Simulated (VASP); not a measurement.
# GdPd3 with r2SCAN + rVV10 + U: from relaxation to properties, part 16 of 23

Aim: relax GdPd3 with r2SCAN + rVV10 + U, compute its properties on that cell and hold them against experiment. The start is a cell from a database of measured crystal structures.

VASP 6.6.1, plane waves and PAW; the level of theory is named at each step.

Still holding for the runs below: The magnetic order is the lowest of the few collinear ones that converged above; longer or canted patterns were not tried. The cell is doubled for it, so bands and modes from the zone boundary of the chemical cell fold onto Γ and the labels are those of the larger cell.

So far. Step 9 (Single point with fields (r2SCAN + rVV10 + U)): In this run the pressure is 0.05 GPa, small enough to go on. Step 10 (Band structure (r2SCAN + rVV10 + U)): There is no gap at this level.

The database entry behind the starting cell differs from later determinations by our own check (about 0.3 % short), so it need not match the best structure at ambient conditions.

## (11) Density of states (r2SCAN + rVV10 + U)

Level of this step: r2SCAN with rVV10, DFT+U (Gd f 5 eV), spin-polarised from an antiferromagnetic start; plane waves and PAW (Gd, Pd) (VASP).

Here the states are counted by energy and projected on the atoms. The mesh is finer than in the run before.

The input, INCAR:

```
SYSTEM = GdPd3
PREC = Accurate
ENCUT = 450
EDIFF = 1E-06
NELM = 150
ISMEAR = -5
SIGMA = 0.2
LREAL = .FALSE.
ALGO = Normal
METAGGA = R2SCAN
LUSE_VDW = .TRUE.
IVDW_NL = 2
BPARAM = 11.95
CPARAM = 0.0093
LASPH = .TRUE.
NBANDS = 75
ISPIN = 2
MAGMOM = 6.857 -6.857 0 0 0 0 0 0
LDAU = .TRUE.
LDAUTYPE = 2
LDAUL = 3 -1
LDAUU = 5 0
LDAUJ = 0 0
LDAUPRINT = 1
LMAXMIX = 6
AMIX = 0.2
BMIX = 1E-04
AMIX_MAG = 0.8
BMIX_MAG = 1E-04
LORBIT = 11
LWAVE = .FALSE.
LCHARG = .FALSE.
KPAR = 8
NEDOS = 2001
```

The input, POSCAR:

```
GdPd3
1.0
    8.2083815630      0.0000000000      0.0000000000
    4.1041907815      4.1041907815      0.0000000000
    4.1041907815      0.0000000000      4.1041907815
Gd Pd
2 6
Direct
    0.0000000000      0.0000000000      0.0000000000
    0.5000000000      0.0000000000      0.0000000000
    0.5000000000      0.5000000000      0.5000000000
    0.0000000000      0.5000000000      0.5000000000
    0.0000000000      0.0000000000      0.5000000000
    0.5000000000      0.0000000000      0.5000000000
    0.0000000000      0.5000000000      0.0000000000
    0.5000000000      0.5000000000      0.0000000000
```

The input, KPOINTS:

```
Automatic mesh
0
Gamma
10 10 10
0 0 0
```

Potentials, in the order of the species: Gd and Pd (PBE family, release 64).

Command:

```
> mpirun -np 8 vasp_std
```

Output:

```text
[... set-up lines as in an earlier step ...]
 entering main loop
       N       E                     dE             d eps       ncg     rms          rms(c)
Total rVV10 correction in eV:      2.6815386   121.6071383
Total rVV10 correction in eV:      2.6815386   121.6071383
Total rVV10 correction in eV:      2.6815386   121.6071383
Total rVV10 correction in eV:      2.6815386   121.6071383
Total rVV10 correction in eV:      2.6815386   121.6071383
Total rVV10 correction in eV:      2.6815386   121.6071383
Total rVV10 correction in eV:      2.6815386   121.6071383
Total rVV10 correction in eV:      2.6815386   121.6071383
DAV:   1     0.588230835380E+03    0.58823E+03   -0.33984E+04 23940   0.563E+03
DAV:   2    -0.960643072212E+02   -0.68430E+03   -0.58284E+03 24897   0.738E+02
DAV:   3    -0.224916493432E+03   -0.12885E+03   -0.11788E+03 21730   0.196E+02
DAV:   4    -0.240949974515E+03   -0.16033E+02   -0.15728E+02 26735   0.616E+01
DAV:   5    -0.243862050582E+03   -0.29121E+01   -0.28905E+01 27850   0.224E+01    0.906E+01
Total rVV10 correction in eV:      2.5994850   121.6071382
Total rVV10 correction in eV:      2.5994850   121.6071382
Total rVV10 correction in eV:      2.5994850   121.6071382
Total rVV10 correction in eV:      2.5994850   121.6071382
Total rVV10 correction in eV:      2.5994850   121.6071382
Total rVV10 correction in eV:      2.5994850   121.6071382
Total rVV10 correction in eV:      2.5994850   121.6071382
Total rVV10 correction in eV:      2.5994850   121.6071382
DAV:   6    -0.221937864991E+03    0.21924E+02   -0.36516E+01 21796   0.248E+02    0.642E+01
Total rVV10 correction in eV:      2.6006096   121.6071382
Total rVV10 correction in eV:      2.6006096   121.6071382
Total rVV10 correction in eV:      2.6006096   121.6071382
Total rVV10 correction in eV:      2.6006096   121.6071382
Total rVV10 correction in eV:      2.6006096   121.6071382
Total rVV10 correction in eV:      2.6006096   121.6071382
Total rVV10 correction in eV:      2.6006096   121.6071382
Total rVV10 correction in eV:      2.6006096   121.6071382
DAV:   7    -0.223442205332E+03   -0.15043E+01   -0.82812E+00 27576   0.689E+01    0.638E+01
Total rVV10 correction in eV:      2.5985043   121.6071382
Total rVV10 correction in eV:      2.5985043   121.6071382
Total rVV10 correction in eV:      2.5985043   121.6071382
Total rVV10 correction in eV:      2.5985043   121.6071382
Total rVV10 correction in eV:      2.5985043   121.6071382
Total rVV10 correction in eV:      2.5985043   121.6071382
Total rVV10 correction in eV:      2.5985043   121.6071382
Total rVV10 correction in eV:      2.5985043   121.6071382
DAV:   8    -0.223603430012E+03   -0.16122E+00   -0.15124E+00 26032   0.692E+00    0.532E+01
Total rVV10 correction in eV:      2.5877124   121.6077729
Total rVV10 correction in eV:      2.5877124   121.6077729
Total rVV10 correction in eV:      2.5877124   121.6077729
Total rVV10 correction in eV:      2.5877124   121.6077729
Total rVV10 correction in eV:      2.5877124   121.6077729
Total rVV10 correction in eV:      2.5877124   121.6077729
Total rVV10 correction in eV:      2.5877124   121.6077729
Total rVV10 correction in eV:      2.5877124   121.6077729
DAV:   9    -0.223379079487E+03    0.22435E+00   -0.32716E-01 26136   0.481E+00    0.252E+01
Total rVV10 correction in eV:      2.5813716   121.6071382
Total rVV10 correction in eV:      2.5813716   121.6071382
Total rVV10 correction in eV:      2.5813716   121.6071382
Total rVV10 correction in eV:      2.5813716   121.6071382
Total rVV10 correction in eV:      2.5813716   121.6071382
Total rVV10 correction in eV:      2.5813716   121.6071382
Total rVV10 correction in eV:      2.5813716   121.6071382
Total rVV10 correction in eV:      2.5813716   121.6071382
DAV:  10    -0.223541005699E+03   -0.16193E+00   -0.29781E-01 24632   0.900E+00    0.109E+01
Total rVV10 correction in eV:      2.5794233   121.6071382
Total rVV10 correction in eV:      2.5794233   121.6071382
Total rVV10 correction in eV:      2.5794233   121.6071382
Total rVV10 correction in eV:      2.5794233   121.6071382
Total rVV10 correction in eV:      2.5794233   121.6071382
Total rVV10 correction in eV:      2.5794233   121.6071382
Total rVV10 correction in eV:      2.5794233   121.6071382
Total rVV10 correction in eV:      2.5794233   121.6071382
DAV:  11    -0.223550416376E+03   -0.94107E-02   -0.59871E-02 27040   0.171E+00    0.115E+01
Total rVV10 correction in eV:      2.5804636   121.6071382
Total rVV10 correction in eV:      2.5804636   121.6071382
Total rVV10 correction in eV:      2.5804636   121.6071382
Total rVV10 correction in eV:      2.5804636   121.6071382
Total rVV10 correction in eV:      2.5804636   121.6071382
Total rVV10 correction in eV:      2.5804636   121.6071382
Total rVV10 correction in eV:      2.5804636   121.6071382
Total rVV10 correction in eV:      2.5804636   121.6071382
DAV:  12    -0.223551345341E+03   -0.92896E-03   -0.62326E-03 24896   0.600E-01    0.820E+00
Total rVV10 correction in eV:      2.5804291   121.6071382
Total rVV10 correction in eV:      2.5804291   121.6071382
Total rVV10 correction in eV:      2.5804291   121.6071382
Total rVV10 correction in eV:      2.5804291   121.6071382
Total rVV10 correction in eV:      2.5804291   121.6071382
Total rVV10 correction in eV:      2.5804291   121.6071382
Total rVV10 correction in eV:      2.5804291   121.6071382
Total rVV10 correction in eV:      2.5804291   121.6071382
DAV:  13    -0.223551313384E+03    0.31956E-04   -0.14486E-03 27048   0.175E-01    0.836E+00
Total rVV10 correction in eV:      2.5785022   121.6071382
Total rVV10 correction in eV:      2.5785022   121.6071382
Total rVV10 correction in eV:      2.5785022   121.6071382
Total rVV10 correction in eV:      2.5785022   121.6071382
Total rVV10 correction in eV:      2.5785022   121.6071382
Total rVV10 correction in eV:      2.5785022   121.6071382
Total rVV10 correction in eV:      2.5785022   121.6071382
Total rVV10 correction in eV:      2.5785022   121.6071382
DAV:  14    -0.223550496733E+03    0.81665E-03   -0.21701E-03 24240   0.533E-01    0.559E+00
Total rVV10 correction in eV:      2.5775943   121.6071382
Total rVV10 correction in eV:      2.5775943   121.6071382
Total rVV10 correction in eV:      2.5775943   121.6071382
Total rVV10 correction in eV:      2.5775943   121.6071382
Total rVV10 correction in eV:      2.5775943   121.6071382
Total rVV10 correction in eV:      2.5775943   121.6071382
Total rVV10 correction in eV:      2.5775943   121.6071382
Total rVV10 correction in eV:      2.5775943   121.6071382
DAV:  15    -0.223551703634E+03   -0.12069E-02   -0.21430E-03 25848   0.842E-01    0.307E+00
Total rVV10 correction in eV:      2.5781220   121.6071382
Total rVV10 correction in eV:      2.5781220   121.6071382
Total rVV10 correction in eV:      2.5781220   121.6071382
Total rVV10 correction in eV:      2.5781220   121.6071382
Total rVV10 correction in eV:      2.5781220   121.6071382
Total rVV10 correction in eV:      2.5781220   121.6071382
Total rVV10 correction in eV:      2.5781220   121.6071382
Total rVV10 correction in eV:      2.5781220   121.6071382
DAV:  16    -0.223551580355E+03    0.12328E-03   -0.66889E-04 21144   0.128E-01    0.222E+00
Total rVV10 correction in eV:      2.5781026   121.6071382
Total rVV10 correction in eV:      2.5781026   121.6071382
Total rVV10 correction in eV:      2.5781026   121.6071382
Total rVV10 correction in eV:      2.5781026   121.6071382
Total rVV10 correction in eV:      2.5781026   121.6071382
Total rVV10 correction in eV:      2.5781026   121.6071382
Total rVV10 correction in eV:      2.5781026   121.6071382
Total rVV10 correction in eV:      2.5781026   121.6071382
DAV:  17    -0.223551571170E+03    0.91848E-05   -0.73137E-05 26944   0.662E-02    0.212E+00
Total rVV10 correction in eV:      2.5780933   121.6071382
Total rVV10 correction in eV:      2.5780933   121.6071382
Total rVV10 correction in eV:      2.5780933   121.6071382
Total rVV10 correction in eV:      2.5780933   121.6071382
Total rVV10 correction in eV:      2.5780933   121.6071382
Total rVV10 correction in eV:      2.5780933   121.6071382
Total rVV10 correction in eV:      2.5780933   121.6071382
Total rVV10 correction in eV:      2.5780933   121.6071382
DAV:  18    -0.223551576905E+03   -0.57346E-05   -0.69005E-06 19680   0.928E-03    0.212E+00
Total rVV10 correction in eV:      2.5782368   121.6071382
Total rVV10 correction in eV:      2.5782368   121.6071382
Total rVV10 correction in eV:      2.5782368   121.6071382
Total rVV10 correction in eV:      2.5782368   121.6071382
Total rVV10 correction in eV:      2.5782368   121.6071382
Total rVV10 correction in eV:      2.5782368   121.6071382
Total rVV10 correction in eV:      2.5782368   121.6071382
Total rVV10 correction in eV:      2.5782368   121.6071382
DAV:  19    -0.223551452613E+03    0.12429E-03   -0.33096E-04 23376   0.159E-01    0.871E-01
Total rVV10 correction in eV:      2.5781521   121.6071382
Total rVV10 correction in eV:      2.5781521   121.6071382
Total rVV10 correction in eV:      2.5781521   121.6071382
Total rVV10 correction in eV:      2.5781521   121.6071382
Total rVV10 correction in eV:      2.5781521   121.6071382
Total rVV10 correction in eV:      2.5781521   121.6071382
Total rVV10 correction in eV:      2.5781521   121.6071382
Total rVV10 correction in eV:      2.5781521   121.6071382
DAV:  20    -0.223551459475E+03   -0.68619E-05   -0.11429E-04 27256   0.482E-02    0.166E-01
Total rVV10 correction in eV:      2.5781025   121.6071382
Total rVV10 correction in eV:      2.5781025   121.6071382
Total rVV10 correction in eV:      2.5781025   121.6071382
Total rVV10 correction in eV:      2.5781025   121.6071382
Total rVV10 correction in eV:      2.5781025   121.6071382
Total rVV10 correction in eV:      2.5781025   121.6071382
Total rVV10 correction in eV:      2.5781025   121.6071382
Total rVV10 correction in eV:      2.5781025   121.6071382
DAV:  21    -0.223551456289E+03    0.31859E-05   -0.73672E-06 21384   0.144E-02    0.862E-02
Total rVV10 correction in eV:      2.5781031   121.6071382
Total rVV10 correction in eV:      2.5781031   121.6071382
Total rVV10 correction in eV:      2.5781031   121.6071382
Total rVV10 correction in eV:      2.5781031   121.6071382
Total rVV10 correction in eV:      2.5781031   121.6071382
Total rVV10 correction in eV:      2.5781031   121.6071382
Total rVV10 correction in eV:      2.5781031   121.6071382
Total rVV10 correction in eV:      2.5781031   121.6071382
DAV:  22    -0.223551455423E+03    0.86661E-06   -0.58186E-07  9872   0.119E-02
Total rVV10 correction in eV:      2.5780733   121.6071382
Total rVV10 correction in eV:      2.5780733   121.6071382
Total rVV10 correction in eV:      2.5780733   121.6071382
Total rVV10 correction in eV:      2.5780733   121.6071382
Total rVV10 correction in eV:      2.5780733   121.6071382
Total rVV10 correction in eV:      2.5780733   121.6071382
Total rVV10 correction in eV:      2.5780733   121.6071382
Total rVV10 correction in eV:      2.5780733   121.6071382
Total rVV10 correction in eV:      2.5781025   121.6071382
Total rVV10 correction in eV:      2.5781025   121.6071382
Total rVV10 correction in eV:      2.5781025   121.6071382
Total rVV10 correction in eV:      2.5781025   121.6071382
Total rVV10 correction in eV:      2.5781025   121.6071382
Total rVV10 correction in eV:      2.5781025   121.6071382
Total rVV10 correction in eV:      2.5781025   121.6071382
Total rVV10 correction in eV:      2.5781025   121.6071382
   1 F= -.22355146E+03 E0= -.22355146E+03  d E =0.000000E+00  mag=     0.0000
 -----------------------------------------------------------------------------
|                                                                             |
|           W    W    AA    RRRRR   N    N  II  N    N   GGGG   !!!           |
|           W    W   A  A   R    R  NN   N  II  NN   N  G    G  !!!           |
|           W    W  A    A  R    R  N N  N  II  N N  N  G       !!!           |
|           W WW W  AAAAAA  RRRRR   N  N N  II  N  N N  G  GGG   !            |
|           WW  WW  A    A  R   R   N   NN  II  N   NN  G    G                |
|           W    W  A    A  R    R  N    N  II  N    N   GGGG   !!!           |
|                                                                             |
|     Tetrahedron method does not include variations of the Fermi             |
|     occupations, so forces and stress will be inaccurate. We suggest        |
|     using a different smearing scheme ISMEAR = 1 or 2 for metals in         |
|     relaxations.                                                            |
|                                                                             |
 -----------------------------------------------------------------------------
```

Elapsed: 11 min, on 8 MPI ranks of Intel Xeon 6975P-C (Granite Rapids), shared host; peak memory 9.2 GiB.

(Continued in part 17 of 23.)

[Lines on the potential files, build, host, timing and source positions are cut from VASP's logs without a mark.]

[Logs are printed without paths, hosts, clocks, repeated set-up lines and the standing remarks that a program may print on its own settings, such as how far it seeks lower states.]

[Hosts, paths, dates, database ids (printed as entryN), source tags and the programs' standing remarks are cut or masked in the printed files.]

[A measured line is paired with the nearest computed mode of its activity, which favours agreement.]

[In band tables of VASP the shares of atoms and orbitals are scaled to a sum of 1 inside the atoms' spheres.]
